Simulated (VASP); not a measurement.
# LaEr with PW91: from relaxation to properties

Wanted: the relaxed cell of LaEr and its properties. The steps: relaxing cell and atoms (PW91), second relaxation, density, ELF and potential (PW91), bands along the symmetry lines (PW91), density of states (PW91), independent-particle dielectric function (PW91), elastic constants (PW91), volume scan with PW91, fit for PW91 and total energy, forces and stress (PW91) with a changed input. The cell is invented: it takes the structure of a Materials Project entry for SmIn (space group 221 there), with all of its atoms replaced by other elements, volume scaled by an estimate. It may not be a known or stable phase. A warning ahead: between some runs the electronic state changes, as is said there, so values from before and after such a change belong to different solutions.

Program: VASP 6.6.1. Level of theory: PW91, spin-polarised from a ferromagnetic start (one magnetic atom a cell); plane waves and PAW (Er, La), in the first sound run; inputs show where later runs differ. Results are calculated unless marked as measured.

The structure was built from a prototype and need not be the compound's stable phase.

## Step 1: Set-up

Before any relaxation, the start is as follows. The structure is cubic, space group Pm-3m (No. 221). Conventional cell: a = 4.045 Å, b = 4.045 Å, c = 4.045 Å, α = 90.00°, β = 90.00°, γ = 90.00°. Er has 8 La at 3.50 Å nearest. Nearest to La lie 8 Er at 3.50 Å. It derives from SmIn. It takes the structure of a Materials Project entry for SmIn (space group 221 there), with all of its atoms replaced by other elements, volume scaled by an estimate. Farther neighbours are not listed.

Structure file:

```xyz
2
Lattice="4.0448 0.0000 0.0000 0.0000 4.0448 0.0000 0.0000 0.0000 4.0448" Properties=species:S:1:pos:R:3 pbc="T T T"
Er    2.0224    2.0224    2.0224
La    0.0000    0.0000    0.0000
```

## Step 2: Relaxing cell and atoms (PW91)

The start need not lie at this functional's minimum. ISIF = 3 frees volume, shape and positions, and EDIFFG sets the threshold on forces and stress at which the search stops. PW91 is the forerunner of PBE and gives much the same.

The input, INCAR:

```
SYSTEM = LaEr
PREC = Accurate
ENCUT = 460
EDIFF = 1E-06
NELM = 100
ISMEAR = -1
SIGMA = 0.05
LREAL = .FALSE.
ALGO = Normal
GGA = 91
NBANDS = 23
ISPIN = 2
MAGMOM = 3 0
LMAXMIX = 6
LORBIT = 11
LWAVE = .FALSE.
LCHARG = .FALSE.
IBRION = 2
NSW = 60
ISIF = 3
EDIFFG = -0.01
```

The input, POSCAR:

```
LaEr
1.0
    4.0447650000      0.0000000000      0.0000000000
    0.0000000000      4.0447650000      0.0000000000
    0.0000000000      0.0000000000      4.0447650000
Er La
1 1
Direct
    0.5000000000      0.5000000000      0.5000000000
    0.0000000000      0.0000000000      0.0000000000
```

The input, KPOINTS:

```
Automatic mesh
0
Gamma
5 5 5
0 0 0
```

PAW data sets: Er and La (PBE family, release 64).

On the command line:

```sh
$ mpirun -np 1 vasp_std
```

Output:

```text
[banner, memory and clock lines left out]
running    1 mpi-ranks, on    1 nodes
 distrk:  each k-point on    1 cores,    1 groups
 distr:  one band on    1 cores,    1 groups

 POSCAR found type information on POSCAR ErLa
 POSCAR found :  2 types and       2 ions
|                                                                             |
|               ----> ADVICE to this user running VASP <----                  |
|                                                                             |
|     You enforced a specific xc type in the INCAR file but a different       |
|     [... a line on the potential file left out ...]
|     I HOPE YOU KNOW WHAT YOU ARE DOING!                                     |
|                                                                             |

 LDA part: xc-table for (Slater(with rela. corr.)+CA(PZ))
 , standard interpolation
 POSCAR, INCAR and KPOINTS ok, starting setup
 FFT: planning ... GRIDC
 FFT: planning ... GRID_SOFT
 FFT: planning ... GRID
 WAVECAR not read
 entering main loop
       N       E                     dE             d eps       ncg     rms          rms(c)
DAV:   1     0.283671458089E+03    0.28367E+03   -0.10368E+04  1218   0.570E+03
DAV:   2     0.525964418677E+02   -0.23108E+03   -0.21516E+03  1539   0.497E+02
DAV:   3     0.227327359436E+00   -0.52369E+02   -0.50914E+02  1366   0.229E+02
DAV:   4    -0.825893498656E+01   -0.84863E+01   -0.79263E+01  1761   0.867E+01
DAV:   5    -0.978978313067E+01   -0.15308E+01   -0.14303E+01  1609   0.373E+01    0.551E+01
DAV:   6    -0.588808368517E+02   -0.49091E+02   -0.35828E+02  1002   0.694E+02    0.367E+02
DAV:   7    -0.654685648164E+02   -0.65877E+01   -0.32585E+01  1832   0.544E+01    0.637E+02
DAV:   8    -0.356016755096E+02    0.29867E+02   -0.15362E+01  1259   0.608E+01    0.594E+02
DAV:   9    -0.107141780378E+02    0.24887E+02   -0.33743E+01  1712   0.779E+01    0.179E+02
DAV:  10    -0.145431900989E+02   -0.38290E+01   -0.22109E+01  1808   0.831E+01    0.827E+01
DAV:  11    -0.959248351679E+01    0.49507E+01   -0.19797E+01  1572   0.902E+01    0.482E+01
DAV:  12    -0.100802134108E+02   -0.48773E+00   -0.27741E+00  1840   0.124E+01    0.364E+01
DAV:  13    -0.976889417312E+01    0.31132E+00   -0.57216E-01  1616   0.112E+01    0.296E+01
DAV:  14    -0.976811790353E+01    0.77627E-03   -0.10314E-01  1770   0.387E+00    0.305E+01
DAV:  15    -0.106864518730E+02   -0.91833E+00   -0.13619E+00  1209   0.266E+01    0.430E+01
DAV:  16    -0.102233426795E+02    0.46311E+00   -0.19556E-01  1832   0.587E+00    0.421E+01
DAV:  17    -0.101336842986E+02    0.89658E-01   -0.18713E-01  1520   0.502E+00    0.425E+01
DAV:  18    -0.102217683513E+02   -0.88084E-01   -0.41478E-02  1795   0.375E+00    0.391E+01
DAV:  19    -0.967130614349E+01    0.55046E+00   -0.19877E-01  1433   0.121E+01    0.130E+01
DAV:  20    -0.967484672559E+01   -0.35406E-02   -0.50629E-02  1824   0.358E+00    0.109E+01
DAV:  21    -0.961610159308E+01    0.58745E-01   -0.33793E-02  1610   0.515E+00    0.697E+00
DAV:  22    -0.961343987702E+01    0.26617E-02   -0.63649E-03  1816   0.903E-01    0.685E+00
DAV:  23    -0.958416993250E+01    0.29270E-01   -0.84155E-02  1436   0.612E+00    0.522E+00
DAV:  24    -0.960099436851E+01   -0.16824E-01   -0.22055E-02  1832   0.263E+00    0.635E+00
DAV:  25    -0.959535561166E+01    0.56388E-02   -0.29025E-03  1619   0.933E-01    0.608E+00
DAV:  26    -0.959298201923E+01    0.23736E-02   -0.12431E-03  1720   0.873E-01    0.669E+00
DAV:  27    -0.959749777978E+01   -0.45158E-02   -0.19160E-03  1549   0.121E+00    0.708E+00
DAV:  28    -0.960463028272E+01   -0.71325E-02   -0.24945E-02  1568   0.486E+00    0.386E+00
DAV:  29    -0.961808770449E+01   -0.13457E-01   -0.16407E-02  1684   0.328E+00    0.461E+00
DAV:  30    -0.961130129756E+01    0.67864E-02   -0.46389E-03  1546   0.161E+00    0.406E+00
[...]
DAV:  37    -0.960575976204E+01   -0.81787E-05   -0.32198E-05  1417   0.724E-02    0.225E+00
DAV:  38    -0.960577294007E+01   -0.13178E-04   -0.92546E-06  1177   0.861E-02    0.220E+00
DAV:  39    -0.960576465218E+01    0.82879E-05   -0.80182E-06  1282   0.435E-02    0.214E+00
DAV:  40    -0.960576175731E+01    0.28949E-05   -0.30336E-06  1032   0.344E-02    0.204E+00
DAV:  41    -0.960577263889E+01   -0.10882E-04   -0.34109E-06   978   0.543E-02    0.195E+00
DAV:  42    -0.960576926121E+01    0.33777E-05   -0.51544E-06  1160   0.432E-02    0.180E+00
DAV:  43    -0.960577424201E+01   -0.49808E-05   -0.23454E-06   891   0.397E-02    0.165E+00
DAV:  44    -0.960576361070E+01    0.10631E-04   -0.48455E-06  1115   0.726E-02    0.118E+00
DAV:  45    -0.960576008920E+01    0.35215E-05   -0.16069E-06   896   0.414E-02    0.736E-01
DAV:  46    -0.960575616322E+01    0.39260E-05   -0.24673E-06   901   0.437E-02    0.396E-01
DAV:  47    -0.960575403366E+01    0.21296E-05   -0.44639E-06  1192   0.493E-02    0.162E-01
DAV:  48    -0.960575370061E+01    0.33305E-06   -0.30668E-06   886   0.481E-02
   1 F= -.96057537E+01 E0= -.95352866E+01  d E =-.960575E+01  mag=     2.1394
 curvature:   0.00 expect dE= 0.000E+00 dE for cont linesearch  0.000E+00
 trial: gam= 0.00000 g(F)=  0.000E+00 g(S)=  0.766E-01 ort = 0.000E+00 (trialstep = 0.100E+01)
 search vector abs. value=  0.766E-01
 bond charge predicted
       N       E                     dE             d eps       ncg     rms          rms(c)
DAV:   1    -0.268369874486E+02   -0.17231E+02   -0.83618E+01  1226   0.203E+02    0.125E+02
DAV:   2    -0.230631185780E+03   -0.20379E+03   -0.20393E+03  1552   0.268E+02    0.133E+02
DAV:   3    -0.182269099470E+02    0.21240E+03   -0.17504E+03  1496   0.257E+02    0.725E+02
DAV:   4    -0.818864600861E+01    0.10038E+02   -0.14564E+02  1553   0.978E+01    0.670E+02
DAV:   5    -0.931302269475E+01   -0.11244E+01   -0.34433E+01  1563   0.438E+01    0.567E+01
DAV:   6    -0.136897668681E+02   -0.43767E+01   -0.33116E+01  1504   0.153E+02    0.125E+02
DAV:   7    -0.106363655793E+02    0.30534E+01   -0.59981E+00  1578   0.403E+01    0.513E+01
DAV:   8    -0.995908937855E+01    0.67728E+00   -0.30440E+00  1715   0.337E+01    0.151E+01
DAV:   9    -0.974934823551E+01    0.20974E+00   -0.11055E+00  1472   0.187E+01    0.131E+01
DAV:  10    -0.959017573243E+01    0.15917E+00   -0.44840E-01  1688   0.596E+00    0.136E+01
DAV:  11    -0.968175293072E+01   -0.91577E-01   -0.10411E+00  1520   0.103E+01    0.231E+01
DAV:  12    -0.973614931867E+01   -0.54396E-01   -0.22829E-01  1833   0.535E+00    0.244E+01
DAV:  13    -0.980800411219E+01   -0.71855E-01   -0.25223E-01  1712   0.804E+00    0.289E+01
DAV:  14    -0.993217280002E+01   -0.12417E+00   -0.29130E-01  1801   0.533E+00    0.366E+01
DAV:  15    -0.999540254928E+01   -0.63230E-01   -0.54853E-02  1716   0.409E+00    0.325E+01
DAV:  16    -0.991135022099E+01    0.84052E-01   -0.63177E-02  1394   0.673E+00    0.436E+01
DAV:  17    -0.101258204150E+02   -0.21447E+00   -0.15250E-01  1656   0.404E+00    0.587E+01
DAV:  18    -0.101263988444E+02   -0.57843E-03   -0.40086E-02  1716   0.116E+00    0.552E+01
DAV:  19    -0.100530624830E+02    0.73336E-01   -0.26872E-02  1426   0.148E+00    0.547E+01
DAV:  20    -0.103876918048E+02   -0.33463E+00   -0.22303E-01  1473   0.525E+00    0.610E+01
DAV:  21    -0.100407775836E+02    0.34691E+00   -0.42025E-01  1565   0.531E+00    0.496E+01
DAV:  22    -0.104612297907E+02   -0.42045E+00   -0.26191E-01  1690   0.610E+00    0.498E+01
DAV:  23    -0.977601848062E+01    0.68521E+00   -0.22138E+00  1467   0.117E+01    0.270E+01
DAV:  24    -0.965466366801E+01    0.12135E+00   -0.84343E-01  1824   0.737E+00    0.452E+00
DAV:  25    -0.968241513272E+01   -0.27751E-01   -0.11609E-01  1492   0.250E+00    0.501E+00
DAV:  26    -0.972146966502E+01   -0.39055E-01   -0.69938E-02  1533   0.256E+00    0.717E+00
DAV:  27    -0.977396724105E+01   -0.52498E-01   -0.52272E-02  1824   0.173E+00    0.818E+00
DAV:  28    -0.977229509118E+01    0.16721E-02   -0.58354E-03  1519   0.956E-01    0.678E+00
DAV:  29    -0.974133833847E+01    0.30957E-01   -0.26990E-02  1569   0.184E+00    0.397E+00
DAV:  30    -0.972995738348E+01    0.11381E-01   -0.14640E-02  1657   0.157E+00    0.281E+00
[...]
DAV:  41    -0.964517557634E+01    0.26888E-02   -0.32299E-03  1467   0.524E-01    0.570E-01
DAV:  42    -0.964431874857E+01    0.85683E-03   -0.15424E-03  1833   0.276E-01    0.431E-01
DAV:  43    -0.964405434333E+01    0.26441E-03   -0.17699E-04  1656   0.114E-01    0.333E-01
DAV:  44    -0.964391731965E+01    0.13702E-03   -0.12545E-04  1833   0.101E-01    0.313E-01
DAV:  45    -0.964364075993E+01    0.27656E-03   -0.35707E-04  1560   0.145E-01    0.244E-01
DAV:  46    -0.964355419090E+01    0.86569E-04   -0.24360E-04  1840   0.113E-01    0.201E-01
DAV:  47    -0.964352925908E+01    0.24932E-04   -0.23600E-04  1552   0.120E-01    0.630E-02
DAV:  48    -0.964353653670E+01   -0.72776E-05   -0.42603E-05  1802   0.457E-02    0.514E-02
DAV:  49    -0.964353462839E+01    0.19083E-05   -0.33793E-06  1320   0.161E-02    0.438E-02
DAV:  50    -0.964353153274E+01    0.30956E-05   -0.20764E-06   915   0.135E-02    0.355E-02
DAV:  51    -0.964352880234E+01    0.27304E-05   -0.63246E-06  1416   0.186E-02    0.223E-02
DAV:  52    -0.964352820578E+01    0.59656E-06   -0.56566E-06  1488   0.185E-02
   2 F= -.96435282E+01 E0= -.95698029E+01  d E =-.377745E-01  mag=    -2.1607
[... from here on, the cycles between the ionic steps are left out ...]
   3 F= -.96435927E+01 E0= -.95695765E+01  d E =-.378390E-01  mag=    -2.1598
   4 F= -.96123552E+01 E0= -.95096273E+01  d E =-.660147E-02  mag=     2.1070
   5 F= -.96133790E+01 E0= -.95111784E+01  d E =-.762526E-02  mag=     2.1051
   6 F= -.96134605E+01 E0= -.95113433E+01  d E =-.814990E-04  mag=     2.1100
   7 F= -.96134694E+01 E0= -.95116328E+01  d E =-.904465E-04  mag=     2.1034
 curvature:  -2.79 expect dE=-0.409E-02 dE for cont linesearch -0.409E-02
 ZBRENT: interpolating
 opt :   1.7591  next Energy=    -9.613490 (dE=-0.111E-03)
 bond charge predicted
       N       E                     dE             d eps       ncg     rms          rms(c)
DAV:   1    -0.975831663071E+01   -0.14485E+00   -0.31646E-01  1412   0.105E+01    0.116E+01
DAV:   2    -0.609367538884E+02   -0.51178E+02   -0.30655E+02  1450   0.176E+02    0.115E+02
DAV:   3    -0.654384495533E+01    0.54393E+02   -0.16907E+02  1656   0.675E+01    0.367E+02
DAV:   4    -0.889184128460E+01   -0.23480E+01   -0.21706E+01  1595   0.256E+01    0.171E+02
DAV:   5    -0.955921048452E+01   -0.66737E+00   -0.76260E+00  1706   0.192E+01    0.213E+01
DAV:   6    -0.955598815503E+01    0.32223E-02   -0.18379E+00  1429   0.245E+01    0.494E+00
DAV:   7    -0.961821764265E+01   -0.62229E-01   -0.60976E-01  1819   0.529E+00    0.291E+00
DAV:   8    -0.962181418123E+01   -0.35965E-02   -0.66060E-02  1657   0.271E+00    0.340E+00
DAV:   9    -0.962233665523E+01   -0.52247E-03   -0.83985E-03  1818   0.118E+00    0.356E+00
DAV:  10    -0.962188645944E+01    0.45020E-03   -0.14601E-03  1800   0.330E-01    0.360E+00
DAV:  11    -0.962142739739E+01    0.45906E-03   -0.34228E-04  1785   0.215E-01    0.359E+00
DAV:  12    -0.962239690781E+01   -0.96951E-03   -0.23690E-03  1520   0.711E-01    0.380E+00
DAV:  13    -0.962248676911E+01   -0.89861E-04   -0.13371E-02  1352   0.175E+00    0.341E+00
DAV:  14    -0.962047180686E+01    0.20150E-02   -0.18592E-03  1672   0.859E-01    0.312E+00
DAV:  15    -0.961525012778E+01    0.52217E-02   -0.10465E-02  1401   0.161E+00    0.142E+00
DAV:  16    -0.961442659063E+01    0.82354E-03   -0.63524E-03  1825   0.163E+00    0.113E+00
DAV:  17    -0.961550124704E+01   -0.10747E-02   -0.48493E-03  1697   0.115E+00    0.111E+00
DAV:  18    -0.961541948039E+01    0.81767E-04   -0.75344E-04  1641   0.366E-01    0.124E+00
DAV:  19    -0.961561818648E+01   -0.19871E-03   -0.42319E-04  1456   0.612E-01    0.140E+00
DAV:  20    -0.961513070450E+01    0.48748E-03   -0.23022E-04  1738   0.320E-01    0.142E+00
DAV:  21    -0.961407030834E+01    0.10604E-02   -0.16107E-03  1432   0.669E-01    0.149E+00
DAV:  22    -0.961365326070E+01    0.41705E-03   -0.18431E-03  1817   0.600E-01    0.902E-01
DAV:  23    -0.961354293258E+01    0.11033E-03   -0.28481E-03  1560   0.709E-01    0.443E-01
DAV:  24    -0.961361022784E+01   -0.67295E-04   -0.10045E-03  1804   0.385E-01    0.404E-01
DAV:  25    -0.961348072549E+01    0.12950E-03   -0.58684E-04  1577   0.285E-01    0.492E-01
DAV:  26    -0.961350763382E+01   -0.26908E-04   -0.77469E-05  1737   0.143E-01    0.443E-01
DAV:  27    -0.961354038122E+01   -0.32747E-04   -0.63785E-05  1497   0.102E-01    0.369E-01
DAV:  28    -0.961351951427E+01    0.20867E-04   -0.35334E-05  1491   0.111E-01    0.357E-01
DAV:  29    -0.961350177134E+01    0.17743E-04   -0.46804E-05  1667   0.838E-02    0.368E-01
DAV:  30    -0.961349985369E+01    0.19176E-05   -0.67111E-06  1626   0.267E-02    0.368E-01
DAV:  31    -0.961349815131E+01    0.17024E-05   -0.28934E-06  1033   0.204E-02    0.369E-01
DAV:  32    -0.961349689286E+01    0.12584E-05   -0.25035E-06  1017   0.206E-02    0.368E-01
DAV:  33    -0.961349619693E+01    0.69593E-06   -0.84072E-07   890   0.165E-02
   8 F= -.96134962E+01 E0= -.95114822E+01  d E =-.117237E-03  mag=     2.1070
 curvature:  -0.02 expect dE=-0.447E-08 dE for cont linesearch -0.447E-08
 trial: gam=-0.06610 g(F)=  0.142E-62 g(S)=  0.220E-06 ort = 0.309E-05 (trialstep = 0.117E+01)
 search vector abs. value=  0.121E-08
 reached required accuracy - stopping structural energy minimisation
```

Run time: 6.4 min. Hardware: 1 MPI rank of Intel Xeon 6975P-C (Granite Rapids), shared host; peak memory 0.21 GiB.

Lines that name or quote the potential files are left out of all logs, and their timing lines are given in words.

(Part 1 of 8 ends here.)

[Lines on the potential files, build, host, timing and source positions are cut from VASP's logs without a mark.]

[Logs are printed without paths, hosts, clocks, repeated set-up lines and the standing remarks that a program may print on its own settings, such as how far it seeks lower states.]

[Hosts, paths, dates, database ids (printed as entryN), source tags and the programs' standing remarks are cut or masked in the printed files.]

[A measured line is paired with the nearest computed mode of its activity, which favours agreement.]

[In band tables of VASP the shares of atoms and orbitals are scaled to a sum of 1 inside the atoms' spheres.]
